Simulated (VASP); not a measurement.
A 63-atom supercell of GaSb (zinc blende) holds Sb vacancy in charge state -2. It is relaxed twice, with the total moment held at 1 and at 3 μB. Level of theory: PBE GGA, VASP's PBE PAW potentials (set 64) (plane waves; VASP). Settings: PREC = Normal, LREAL = Auto, ISYM = 0, NELECT = 253.0, EDIFF = 1E-5, 400 eV cut-off, 1×1×1 Γ-centred mesh, Gaussian smearing of 0.050 eV, potentials Ga Sb.

The cell is charged, with a uniform compensating background. The supercell is sampled at Γ alone, which is coarse: total energies, pressure and levels can be off, energies of defects by several tenths of an eV.

**Question.** Which spin state lies lower, and by how much?

**Answer.** The state with 1 μB lies lower, by 0.33 eV.

The cell is a supercell with a defect, built from GaSb (zinc blende).
